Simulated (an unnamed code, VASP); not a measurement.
# PdS2 in two plane-wave programs, part 2 of 2

Aim: how closely do two programs agree when they are given the same cell, functional and k mesh? The cell is taken from a series of runs on this material, whose earlier steps may have relaxed, scaled, displaced or heated it; both programs get it as it stands.

VASP 6.6.1 and the unnamed code.

So far: Starting point; VASP: zone-centre phonons, PBE, pair 1.

**3. The unnamed code: zone-centre phonons, PBE, pair 1**

Level of this step: the unnamed code beside VASP: Kohn-Sham DFT, plane waves, PBE (unnamed code).

The unnamed code runs on its PAW soft_1 files.

The same cell, functional, mesh and smearing now go to the unnamed code, which takes its cutoff from its data sets.

input.yaml

```yaml
crystal:
  lattice:
    - [3.9077347186, 0.0, 0.0]
    - [-1.9538673593, 3.5195654391, 0.0]
    - [0.0, 0.0, 30.0]
  atoms:
    - { symbol: Pd, position: [0.3472695213, 0.6945390426, 0.3333333333] }
    - { symbol: S, position: [0.6596985727, 0.3193971454, 0.3676644907] }
    - { symbol: S, position: [0.6596985727, 0.3193971454, 0.299002176] }
  periodic: [true, true, false]
kpoints:
  mp_grid: { grid: [12, 12, 1] }
hamiltonian:
  xc: pbe
  pseudopotentials: { kind: paw, paw: { folder: soft_1 } }
scf:
  occupations: { method: methfessel_paxton, width: 0.2 }
output:
  eigenvalues: true
phonons:
  method: dfpt
```

Command:

```sh
> dft run input.yaml --threads 4 --pin off --max-ram 16384MiB --backend cpu --events-out ev --progress --plain --runs-dir out
```

Numbers of over 12 decimals in the logs are rounded to 6 here.

Output:

```text
zone centre: on kpoints.mp_grid the ground state, and the responses unless they are solved on pairs of k-points, stand on 43 of the mesh's 144 k-points, reduced under 2 symmetry operations, with k and −k counted as one. Each operation leaves every solved displacement unchanged or reverses it
Engine: dft, aarch64-unknown-linux-gnu
Pseudopotentials: kind: paw
Pseudopotential: Pd, paw, valence charge 18, recommended cutoff 420 eV (normal), soft_1/Pd.paw
Pseudopotential: S, paw, valence charge 6, recommended cutoff 420 eV (normal), soft_1/S.paw
Functional definition: PBE
  parameter kappa = 0.804
  parameter beta = 0.066725
  exchange = pbe_x(kappa = kappa, mu = beta*pi^2/3)
  correlation = pbe_c(beta = beta)
Crystal: 3 atoms, lattice volume = 412.606 Å³
Basis set: ecut = 420 eV, 8133 PW (Γ), exchange–correlation on 54×54×432 points (8 copies of the dense FFT grid, shifted against one another)
Bands: 19, of which v1, the nominal top of the filled ones, is band 15 counted from 1 (14 counted from 0)
Symmetry: 4 space group operations
k-points: 43 of 144 (irreducible under 2 space group operations, time reversal used)
Non-local potential: Pd, projectors of the file, l = 0: 2, l = 1: 2, l = 2: 2, l = 3: 1
Non-local potential: S, projectors of the file, l = 0: 2, l = 1: 2, l = 2: 1
PAW form: soft (Blöchl's): semilocal exchange-correlation on the pseudo side does not see the compensation charge
PAW one-centre angular grid: Pd, 590 points (default); XC on 64 Gauss nodes
PAW one-centre angular grid: S, 110 points (default); XC on 64 Gauss nodes
Initial density: superposition of atomic densities (neutral atoms: chi_scale 0, normalization atom)
Initial wavefunctions: pseudopotential atomic-orbital guess
Functional: x = pbe(κ = 0.804, μ = 0.219515), c = pbe(β = 0.066725)
SCF iter   1: F=—  HF=-8779.456383 eV  |F-HF|=—  |Δ(HF+E_count)|=         —  Δρ=5.46e-2  dr2=1.93e1  ethr=3.10e-3  ⟨swp⟩=12.8  Hψ=7358  notcnv=0
preconditioner: auto → LDOS  [metal: Δε(μ)=0.050 eV  Ē_g=8.085 eV  σ=0.200 eV  W_gap=0.21  n_scr=16 (ndim 8)  ℏωp=8.6 eV  f_vac=0.804  D(μ)=1.73/eV (n_scr^D=8)  β→1.0]
SCF iter   2: F=—  HF=-8777.578527 eV  |F-HF|=—  |Δ(HF+E_count)|=    1.88e0  S|Δr|=    0.00e0  Δρ=3.11e-2  dr2=2.82e0  ethr=3.10e-3  ⟨swp⟩=4.7  Hψ=2660  notcnv=0
SCF iter   3: F=—  HF=-8776.855129 eV  |F-HF|=—  |Δ(HF+E_count)|=   7.23e-1  S|Δr|=    0.00e0  Δρ=5.17e-3  dr2=1.33e-1  ethr=3.10e-3  ⟨swp⟩=3.5  Hψ=2398  notcnv=0
SCF iter   4: F=—  HF=-8776.810877 eV  |F-HF|=—  |Δ(HF+E_count)|=   4.43e-2  S|Δr|=    0.00e0  Δρ=1.28e-3  dr2=1.07e-2  ethr=4.43e-4  ⟨swp⟩=3.7  Hψ=2412  notcnv=0
SCF iter   5: F=—  HF=-8776.809068 eV  |F-HF|=—  |Δ(HF+E_count)|=   1.81e-3  S|Δr|=    0.00e0  Δρ=2.89e-4  dr2=3.40e-4  ethr=3.56e-5  ⟨swp⟩=3.0  Hψ=1575  notcnv=0
SCF iter   6: F=—  HF=-8776.809440 eV  |F-HF|=—  |Δ(HF+E_count)|=   3.72e-4  S|Δr|=    0.00e0  Δρ=1.04e-4  dr2=3.81e-5  ethr=1.13e-6  ⟨swp⟩=3.3  Hψ=1897  notcnv=0
SCF iter   7: F=—  HF=-8776.809540 eV  |F-HF|=—  |Δ(HF+E_count)|=   9.99e-5  S|Δr|=    0.00e0  Δρ=2.78e-5  dr2=1.85e-6  ethr=1.27e-7  ⟨swp⟩=2.7  Hψ=1508  notcnv=0
SCF iter   8: F=—  HF=-8776.809631 eV  |F-HF|=—  |Δ(HF+E_count)|=   9.11e-5  S|Δr|=    0.00e0  Δρ=7.04e-6  dr2=1.47e-7  ethr=6.18e-9  ⟨swp⟩=3.6  Hψ=1971  notcnv=0
SCF iter   9: F=—  HF=-8776.809632 eV  |F-HF|=—  |Δ(HF+E_count)|=   1.31e-6  S|Δr|=    0.00e0  Δρ=1.69e-6  dr2=1.41e-8  ethr=4.89e-10  ⟨swp⟩=3.1  Hψ=1728  notcnv=0
SCF iter  10: F=—  HF=-8776.809632 eV  |F-HF|=—  |Δ(HF+E_count)|=   3.59e-8  S|Δr|=    0.00e0  Δρ=3.45e-7  dr2=4.34e-10  ethr=4.70e-11  ⟨swp⟩=3.0  Hψ=1626  notcnv=0
SCF iter  11: F=—  HF=-8776.809632 eV  |F-HF|=—  |Δ(HF+E_count)|=   1.63e-9  S|Δr|=    0.00e0  Δρ=7.21e-8  dr2=1.18e-11  ethr=1.45e-12  ⟨swp⟩=3.5  Hψ=1899  notcnv=0
SCF iter  12: F=-8776.809632 eV  HF=-8776.809632 eV  |F-HF|=4.40e-10  |Δ(HF+E_count)|=   2.45e-9  S|Δr|=    0.00e0  Δρ=1.71e-8  dr2=8.71e-13  ethr=1.00e-12  ⟨swp⟩=17.5  Hψ=6689  notcnv=0
SCF 1 converged in 12 iterations: F = -8776.809632 eV  dr2 = 8.71e-13
  greatest PAW one-centre occupation: 1.000 electrons in one spin orbital (limit 2), on the Pd atom at site 0 (counted from 0), in its partial waves of l = 0
DFPT response loops at Γ: preconditioner auto → none (partly filled bands, converged f_vac=0.811); β = 0.50; Broyden in place of MSR1
SCF converged after 12 iterations
Stability not checked: this state was not tested for a lower state beside it, because cold or Methfessel-Paxton smearing, or corrected tetrahedra, fill the levels in a way that the test cannot read (fill_not_monotonic; see scf.lower_state_search)
Free energy (F): -8776.809632 eV
Harris-Foulkes:  -8776.809632 eV  (|F-HF|=4.40e-10)
Internal energy: -8776.814090 eV  (E = F + TS)
E sigma→0 (E₀):  -8776.810747 eV
Entropy (-TS):   0.004458 eV (1.486 meV/atom)
Fermi energy:    -4.247373 eV
--- Per-component energies (eV) ---
  E_band       = -718.403305
  E_kinetic    = 656.450848
  E_local      = -41968.037628  (includes V_loc(G=0)·N_el)
  E_nonlocal   = 441.688923
  E_hartree    = 20467.530661
  E_xc         = -313.253842
  E_vxc        = -336.446379  (∫ρ·V_xc dr)
  E_paw        = -5028.746349  (= ΣΔE_a)
  E_vpaw       = -447.120627  (= ΣTr[D̂ρ^β])
  E_aug_tail   = 0.000233  (compensation charges beyond the density's cutoff)
  E_ewald      = 16967.553064
  E_smearing   = 0.004458  (= −TS)
  E_closure    = -0.000000  (closes the sum)
  Σ components = -8776.809632   (vs F -8776.809632, Δ=0.00e0)
--- Band table (eV; the first three rows and the last of 43) ---
  k-point 0: bands = [... 11 lower, -6.1757, -4.6375, -4.5229, -4.1757, -3.8658, -2.8642, -2.7924, -0.3398]
  k-point 1: bands = [... 11 lower, -6.2145, -4.9155, -4.4544, -4.3358, -4.0409, -2.8031, -2.4767, -0.2680]
  k-point 2: bands = [... 11 lower, -6.3414, -5.4606, -4.7487, -4.4583, -4.2773, -2.6335, -1.8168, -0.0576]
  k-point 42: bands = [... 11 lower, -6.8324, -6.6293, -6.1265, -6.0441, -3.4768, -1.9052, 0.9342, 1.2697]
--- Phonons (Γ-DFPT): 6 representative perturbations + reference, on 43 of 144 k-points (Σ response iterations 27) ---
  k mesh reduced under 2 symmetry operations, with k and −k counted as one. Each operation leaves every solved displacement unchanged or reverses it
  ASR residual: 2.149e-5 → 0.000e0 eV/Å²; symmetrization residual: 3.284e-6 eV/Å²
  ASR residual per site (eV/Å²): 2.15e-5 2.15e-5 2.15e-5
  Γ frequencies (cm⁻¹): -142.81 0.00 0.00 0.00 106.16 127.15 187.30 187.62 509.82
  non-analytic LO–TO correction: not included (Born effective charges unavailable; polar crystals: no LO–TO splitting at Γ)
```

Elapsed: 87 s, on 4 threads of Arm Neoverse V1, shared host; peak memory 1.5 GiB.

The column dr2 measures how far the density is from self-consistency, as an energy; F and HF (Harris–Foulkes) agree once it is small.

**4. Comparison**

Known differences besides the potentials themselves: the unnamed code cuts the interaction across the vacuum, VASP repeats the sheet without a dipole correction; the data sets hold 30 valence electrons in the unnamed code (on its PAW soft_1 files) and 22 in VASP; the cutoff is 420 eV in the unnamed code and 500 eV in VASP. Total energies have different zeros and are not compared.

Both answers:

```tsv
quantity	unnamed code	VASP	difference
optical mode 1 (imaginary, printed as negative) (cm⁻¹)	-142.8	-142.9	+0.1
optical mode 2 (cm⁻¹)	106.2	108.4	-2.07 %
optical mode 3 (cm⁻¹)	127.2	131.6	-3.38 %
optical mode 4 (cm⁻¹)	187.3	186.9	+0.19 %
optical mode 5 (cm⁻¹)	187.6	189.5	-1.00 %
optical mode 6 (cm⁻¹)	509.8	500.5	+1.85 %
```

Modes are paired by rising frequency, not by their patterns, so a pair may set unlike modes beside each other; they are those without the splitting of longitudinal modes. Where the cell holds vacuum, a pressure given here is an average over it and none of the material.

**5. VASP: zone-centre phonons, PBE, pair 2**

Second derivatives magnify differences that forces hide, and they need a tight electronic threshold.

INCAR

```
SYSTEM = PdS2
PREC = Accurate
ENCUT = 500
EDIFF = 1E-08
NELM = 120
ISMEAR = 1
SIGMA = 0.2
LREAL = .FALSE.
ALGO = Normal
GGA = PE
NBANDS = 17
LASPH = .TRUE.
LORBIT = 11
LWAVE = .FALSE.
LCHARG = .FALSE.
ISIF = 2
IBRION = 8
GGA_COMPAT = .FALSE.
NELMDL = -8
KPAR = 2
```

POSCAR

```
PdS2
1.0
    4.1031214546      0.0000000000      0.0000000000
   -2.0515607273      3.3841975376      0.0000000000
    0.0000000000      0.0000000000     30.0000000000
Pd S
1 2
Direct
    0.3045615333      0.6091230666      0.3333333333
    0.6810525668      0.3621051335      0.3676036851
    0.6810525668      0.3621051335      0.2990629815
```

KPOINTS

```
Automatic mesh
0
Gamma
12 12 1
0 0 0
```

PAW data sets: Pd and S (PBE family, release 64).

Command:

```sh
> mpirun -np 2 vasp_std
```

Output:

```text
[... set-up lines as in an earlier step ...]
 entering main loop
       N       E                     dE             d eps       ncg     rms          rms(c)
DAV:   1     0.173584530093E+03    0.17358E+03   -0.64858E+03  1462   0.853E+02
DAV:   2     0.867519204814E+01   -0.16491E+03   -0.15620E+03  2382   0.163E+02
DAV:   3    -0.130355758737E+02   -0.21711E+02   -0.21439E+02  1893   0.730E+01
DAV:   4    -0.135121100329E+02   -0.47653E+00   -0.47480E+00  1931   0.130E+01
[...]
DAV:  29    -0.132739546475E+02   -0.29724E-07    0.23282E-10  1841   0.813E-05    0.175E-05
DAV:  30    -0.132739546837E+02   -0.36214E-07    0.13852E-10  1752   0.622E-05    0.996E-06
DAV:  31    -0.132739546887E+02   -0.49818E-08    0.34374E-10  1295   0.220E-05
   1 F= -.13273955E+02 E0= -.13275057E+02  d E =0.330627E-02
 Linear response reoptimize wavefunctions to high precision
DAV:   1    -0.132739546915E+02   -0.28608E-08    0.36547E-10  1330   0.126E-05
DAV:   2    -0.132739546915E+02    0.25466E-10    0.36633E-10  1814   0.435E-06
 Linear response DOF=           6
 Linear response progress:
[...]
RMM:  20    -0.101696103388E+00   -0.21837E-08   -0.20781E-07  2881   0.717E-05    0.186E-07
RMM:  21    -0.101696102066E+00    0.13228E-08   -0.18346E-07  2833   0.714E-05    0.119E-07
RMM:  22    -0.101696102865E+00   -0.79907E-09   -0.18546E-07  2770   0.713E-05    0.778E-08
 first order change of Fermi-energy  -0.65533E+00
 force on displaced ion       2 direction 2 :  -0.000  -1.659   0.915
 Linear response progress:
  Degree of freedom:   6/  6
       N       E                     dE             d eps       ncg     rms          rms(c)
RMM:   1    -0.133938510149E+00   -0.13394E+00   -0.13303E-03  3442   0.191E+00
RMM:   2    -0.131031015067E+00    0.29075E-02   -0.34514E-03  2471   0.352E-01    0.485E-01
RMM:   3    -0.131170856139E+00   -0.13984E-03   -0.43053E-04  2562   0.120E-01    0.286E-01
RMM:   4    -0.131422384272E+00   -0.25153E-03   -0.40616E-04  2565   0.107E-01    0.553E-02
[...]
RMM:  16    -0.131309722750E+00   -0.26470E-07    0.95827E-08  2928   0.156E-04    0.548E-06
RMM:  17    -0.131309752540E+00   -0.29790E-07   -0.40439E-09  2921   0.108E-04    0.326E-06
RMM:  18    -0.131309755756E+00   -0.32166E-08    0.80392E-08  2929   0.928E-05    0.165E-06
 first order change of Fermi-energy  -0.74351E+00
 force on displaced ion       2 direction 3 :  -0.000   0.910 -16.164
 Linear response finished
```

Hardware: 2 MPI ranks of AMD EPYC 9R45 (Zen 5), shared host.

From OUTCAR (step 5):

```text
  Total       -1.8904733     -0.5039155     -0.3101806      0.0000000      0.0000000      0.0000000
  in kB       -7.2709274     -1.9381036     -1.1929821      0.0000000      0.0000000      0.0000000
  external PRESSURE =      -3.4673377 kB  Pullay stress =       0.0000000 kB

 POSITION                                       TOTAL-FORCE (eV/Angst)
 -----------------------------------------------------------------------------------
      0.00000      2.06139     10.00000         0.000000     -0.004666      0.000000
      2.05156      1.22544     11.02811        -0.000000      0.002333     -0.139914
      2.05156      1.22544      8.97189        -0.000000      0.002333      0.139914
 -----------------------------------------------------------------------------------
    total drift:                               -0.000000     -0.000178     -0.000029

[... 1 part as in an earlier step ...]

[... 1 further part left out ...]
```

The gap is under twice the smearing width, so the edge states are partly filled and the run can't tell a small gap from a semimetal. Methfessel-Paxton smearing is not meant for a cell with a gap.

**6. The unnamed code: zone-centre phonons, PBE, pair 2**

The same cell, functional, mesh and smearing now go to the unnamed code, which takes its cutoff from its data sets.

The cell is taken from a series of runs on this material, whose earlier steps may have relaxed, scaled, displaced or heated it; both programs get it as it stands.

input.yaml, the sections that differ from step 3:

```yaml
crystal:
  lattice:
    - [4.1031214546, 0.0, 0.0]
    - [-2.0515607273, 3.3841975376, 0.0]
    - [0.0, 0.0, 30.0]
  atoms:
    - { symbol: Pd, position: [0.3045615333, 0.6091230666, 0.3333333333] }
    - { symbol: S, position: [0.6810525667, 0.3621051335, 0.3676036851] }
    - { symbol: S, position: [0.6810525667, 0.3621051335, 0.2990629815] }
  periodic: [true, true, false]
# kpoints, hamiltonian, scf, output, phonons: as in step 3
```

Command:

```sh
> dft run input.yaml --threads 4 --pin off --max-ram 16384MiB --backend cpu --events-out ev --progress --plain --runs-dir out
```

Output:

```text
[...]
Crystal: 3 atoms, lattice volume = 416.573 Å³
Basis set: ecut = 420 eV, 8181 PW (Γ), exchange–correlation on 60×60×432 points (8 copies of the dense FFT grid, shifted against one another)
Bands: 19, of which v1, the nominal top of the filled ones, is band 15 counted from 1 (14 counted from 0)
Symmetry: 4 space group operations
k-points: 43 of 144 (irreducible under 2 space group operations, time reversal used)
[...]
k-point 2: bands = [... 11 lower, -6.2720, -5.2470, -5.1134, -5.0132, -3.3635, -2.6328, -1.7276, -0.0295]
  k-point 42: bands = [... 11 lower, -7.2921, -6.9832, -5.8829, -5.8379, -4.1317, -1.7126, 0.7958, 1.3425]
[...]
ASR residual: 3.242e-5 → 0.000e0 eV/Å²; symmetrization residual: 1.596e-5 eV/Å²
  ASR residual per site (eV/Å²): 3.03e-5 3.24e-5 3.24e-5
  Γ frequencies (cm⁻¹): 0.00 0.00 0.00 83.25 137.11 171.13 196.77 214.70 514.96
[...]
[key lines of the parts left out:]
SCF converged after 12 iterations
Free energy (F): -8776.819520 eV
Fermi energy:    -4.404749 eV
```

Run time: 94 s. Hardware: 4 threads of Arm Neoverse V1, shared host; peak memory 1.5 GiB.

**7. Comparison**

What differs besides the data sets and the points named for the pairs above, as far as they apply: the data sets hold 30 valence electrons in the unnamed code (on its PAW soft_1 files) and 22 in VASP. Total energies have different zeros and are not compared.

The two programs side by side:

```tsv
quantity	unnamed code	VASP	difference
optical mode 1 (cm⁻¹)	83.2	87.2	-4.58 %
optical mode 2 (cm⁻¹)	137.1	136.4	+0.50 %
optical mode 3 (cm⁻¹)	171.1	175.2	-2.32 %
optical mode 4 (cm⁻¹)	196.8	198.1	-0.65 %
optical mode 5 (cm⁻¹)	214.7	214.0	+0.35 %
optical mode 6 (cm⁻¹)	515.0	505.3	+1.91 %
```

Modes are paired by rising frequency, not by their patterns, so a pair may set unlike modes beside each other; they are those without the splitting of longitudinal modes. Where the cell holds vacuum, a pressure given here is an average over it and none of the material.

**8. Results**

```yaml
r_m_s_difference_of_the_optical_zone_centre_modes_each_program_s_sorted_by_frequency_zone_centre_phonons_pbe_pair_1: 4.4 cm⁻¹
difference_in_optical_mode_3_zone_centre_phonons_pbe_pair_1: -3.4 %
r_m_s_difference_of_the_optical_zone_centre_modes_each_program_s_sorted_by_frequency_zone_centre_phonons_pbe_pair_2: 4.6 cm⁻¹
difference_in_optical_mode_1_zone_centre_phonons_pbe_pair_2: -4.6 %
```

The r.m.s. difference of the optical zone-centre modes, each program's sorted by frequency is 4.4 cm⁻¹ (zone-centre phonons, PBE, pair 1). The data sets hold unlike numbers of valence electrons (30 in the unnamed code and 22 in VASP), so part of the differences may come from the potentials. Among the rows given in per cent, the largest difference of the zone-centre phonons, PBE, pair 1 pair is in optical mode 3, -3.4 %. Among the rows given in per cent, the largest difference of the zone-centre phonons, PBE, pair 2 pair is in optical mode 1, -4.6 %. Such differences can come from data sets, numerical settings and the points named under the comparisons, not from the functional's error against experiment.

[Lines on the potential files, build, host, timing and source positions are cut from VASP's logs without a mark.]

[Logs are printed without paths, hosts, clocks, repeated set-up lines and the standing remarks that a program may print on its own settings, such as how far it seeks lower states.]

[Hosts, paths, dates, database ids (printed as entryN), source tags and the programs' standing remarks are cut or masked in the printed files.]

[VASP runs that did not converge can be left out without a line of their own.]
